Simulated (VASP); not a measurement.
Computed with r2SCAN meta-GGA, VASP's PBE PAW potentials (set 64) (plane waves; VASP).

A VASP calculation is set up with these files.

**INCAR**
```
LASPH = .TRUE.   ! aspherical one-centre terms
NELM = 100   ! most electronic steps
ENCUT = 600   ! plane-wave cut-off (eV)
LWAVE = .FALSE.
LCHARG = .FALSE.
ISIF = 2   ! forces and stress, cell fixed
PREC = Accurate
METAGGA = R2SCAN
LMAXMIX = 4   ! l cut-off of mixed one-centre charges
EDIFF = 1E-7
SIGMA = 0.05   ! width (eV)
SYSTEM = Li2Se
LMIXTAU = .TRUE.
LREAL = .FALSE.
ISMEAR = 0   ! Gaussian
ALGO = Normal
```

POSCAR:
```
Li2Se
1.0
  0.0000000000   2.9854506505   2.9705233972
  2.9854506505   0.0000000000   2.9705233972
  2.9854506505   2.9854506505   0.0000000000
Li Se
2 1
Cart
  1.4927253252   1.4927253252   1.4852616986
  4.4781759758   4.4781759758   4.4557850958
  0.0000000000   0.0000000000   0.0000000000
```

File KPOINTS:
```
Automatic
0
G
 6 6 6
0 0 0
```

POTCAR, in this order: Li_sv Se (PBE.64 set). Program: vasp_std.

What VASP printed:

OUTCAR:
```
 ion  position               nearest neighbor table
   1  0.250  0.250  0.250-   3 2.58   3 2.58   3 2.58   3 2.58
   2  0.750  0.750  0.750-   3 2.58   3 2.58   3 2.58   3 2.58
   3  0.000  0.000  0.000-   2 2.58   2 2.58   1 2.58   2 2.58   1 2.58   1 2.58   2 2.58   1 2.58
  LATTYP: Found a body centered tetragonal cell.
 ALAT       =     4.2220647997
 C/A-ratio  =     1.4071424945
 Subroutine PRICEL returns:
 Original cell was already a primitive cell.
 Subroutine GETGRP returns: Found 16 space group operations
The static configuration has the point symmetry D_4h.
The dynamic configuration has the point symmetry D_4h.
 Subroutine INISYM returns: Found 16 space group operations
 Subroutine IBZKPT returns following result:
 Found     30 irreducible k-points:

 Following reciprocal coordinates:
            Coordinates               Weight
  0.000000  0.000000  0.000000      1.000000
  0.166667 -0.000000  0.000000      8.000000
  0.333333 -0.000000  0.000000      8.000000
  0.500000  0.000000  0.000000      4.000000
  0.166667  0.166667  0.000000      2.000000
  0.333333  0.166667  0.000000      8.000000
  0.500000  0.166667  0.000000      8.000000
 -0.333333  0.166667  0.000000      8.000000
 -0.166667  0.166667  0.000000      4.000000
  0.333333  0.333333  0.000000      2.000000
  0.500000  0.333333  0.000000      8.000000
 -0.333333  0.333333  0.000000      4.000000
  0.500000  0.500000  0.000000      1.000000
  0.166667  0.000000  0.166667      4.000000
  0.333333  0.000000  0.166667     16.000000
  0.500000  0.000000  0.166667     16.000000
 -0.333333  0.000000  0.166667     16.000000
 -0.166667  0.000000  0.166667      8.000000
  0.500000  0.333333  0.166667      8.000000
 -0.333333  0.333333  0.166667     16.000000
 -0.166667  0.333333  0.166667      8.000000
 -0.333333  0.500000  0.166667      4.000000
...
```

OSZICAR:
```
       N       E                     dE             d eps       ncg     rms          rms(c)
DAV:   1     0.294912817344E+02    0.29491E+02   -0.64224E+03   600   0.134E+03
DAV:   2    -0.186383117370E+02   -0.48130E+02   -0.46213E+02   734   0.210E+02
DAV:   3    -0.248965712978E+02   -0.62583E+01   -0.62407E+01  1082   0.589E+01
DAV:   4    -0.251571460848E+02   -0.26057E+00   -0.26045E+00   852   0.135E+01
DAV:   5    -0.251625589105E+02   -0.54128E-02   -0.54123E-02   978   0.173E+00    0.308E+00
DAV:   6    -0.235039543917E+02    0.16586E+01   -0.76262E-01   894   0.649E+00    0.230E+00
DAV:   7    -0.231861468953E+02    0.31781E+00   -0.24459E-01   630   0.547E+00    0.627E-01
DAV:   8    -0.240542540486E+02   -0.86811E+00   -0.49968E-01   658   0.556E+00    0.515E-01
DAV:   9    -0.237710120689E+02    0.28324E+00   -0.28626E-02   662   0.241E+00    0.438E-01
DAV:  10    -0.231673717731E+02    0.60364E+00   -0.14937E-01   604   0.402E+00    0.247E-01
DAV:  11    -0.233512466412E+02   -0.18387E+00   -0.74672E-02   600   0.465E+00    0.277E-01
DAV:  12    -0.233153582058E+02    0.35888E-01   -0.67981E-03   854   0.107E+00    0.284E-01
DAV:  13    -0.234227266732E+02   -0.10737E+00   -0.44473E-02   602   0.318E+00    0.156E-01
DAV:  14    -0.234323815024E+02   -0.96548E-02   -0.31086E-03   604   0.799E-01    0.133E-01
DAV:  15    -0.234315800909E+02    0.80141E-03   -0.92170E-05   824   0.138E-01    0.124E-01
DAV:  16    -0.234383223616E+02   -0.67423E-02   -0.37389E-03   604   0.715E-01    0.461E-02
DAV:  17    -0.234384483574E+02   -0.12600E-03   -0.24055E-04   694   0.178E-01    0.230E-02
DAV:  18    -0.234384495585E+02   -0.12010E-05   -0.98216E-06   810   0.315E-02    0.252E-02
DAV:  19    -0.234386941615E+02   -0.24460E-03   -0.59440E-05   612   0.112E-01    0.236E-02
DAV:  20    -0.234387557575E+02   -0.61596E-04   -0.65708E-05   608   0.132E-01    0.114E-02
DAV:  21    -0.234387993932E+02   -0.43636E-04   -0.35579E-05   608   0.924E-02    0.125E-02
DAV:  22    -0.234388069599E+02   -0.75667E-05   -0.10007E-05   616   0.486E-02    0.138E-02
DAV:  23    -0.234387972162E+02    0.97437E-05   -0.10656E-05   612   0.478E-02    0.120E-02
DAV:  24    -0.234388117242E+02   -0.14508E-04   -0.23055E-06   656   0.227E-02    0.868E-03
DAV:  25    -0.234388149064E+02   -0.31822E-05   -0.98923E-07   614   0.147E-02    0.605E-03
DAV:  26    -0.234388178266E+02   -0.29202E-05   -0.67156E-07   626   0.124E-02    0.439E-03
DAV:  27    -0.234388174745E+02    0.35210E-06   -0.17506E-07   636   0.692E-03    0.273E-03
DAV:  28    -0.234388183538E+02   -0.87932E-06   -0.54202E-08   572   0.377E-03    0.179E-03
DAV:  29    -0.234388182486E+02    0.10522E-06   -0.74206E-08   606   0.409E-03    0.776E-04
DAV:  30    -0.234388181611E+02    0.87436E-07   -0.16232E-08   314   0.185E-03
   1 F= -.23438818E+02 E0= -.23438818E+02  d E =-.483788E-15
```

File OUTCAR:
```
------------------------ aborting loop because EDIFF is reached ----------------------------------------
  FORCE on cell =-STRESS in cart. coord.  units (eV):
  Direction    XX          YY          ZZ          XY          YZ          ZX
  --------------------------------------------------------------------------------------
  Total        0.0384503      0.0384503      0.1135538      0.0000000      0.0000000      0.0000000
  in kB        1.1633973      1.1633973      3.4358123      0.0000000      0.0000000      0.0000000
  external PRESSURE =       1.9208690 kB  Pullay stress =       0.0000000 kB
  volume of cell :       52.95
      direct lattice vectors                 reciprocal lattice vectors
     0.000000000  2.985450650  2.970523397    -0.167478903  0.167478903  0.168320506
     2.985450650  0.000000000  2.970523397     0.167478903 -0.167478903  0.168320506
     2.985450650  2.985450650  0.000000000     0.167478903  0.167478903 -0.168320506
 POSITION                                       TOTAL-FORCE (eV/Angst)
 -----------------------------------------------------------------------------------
      1.49273      1.49273      1.48526         0.000000      0.000000     -0.000000
      4.47818      4.47818      4.45579        -0.000000     -0.000000      0.000000
      0.00000      0.00000      0.00000         0.000000     -0.000000      0.000000
 -----------------------------------------------------------------------------------
    total drift:                                0.000000      0.000000      0.000000
  FREE ENERGIE OF THE ION-ELECTRON SYSTEM (eV)
  ---------------------------------------------------
  free  energy   TOTEN  =       -23.4388181611 eV

  energy  without entropy=      -23.4388181611  energy(sigma->0) =      -23.43881816
```
(Selected blocks of OUTCAR.)

The compound is Li2Se in the antifluorite structure. This cell was strained or had an atom moved on purpose.
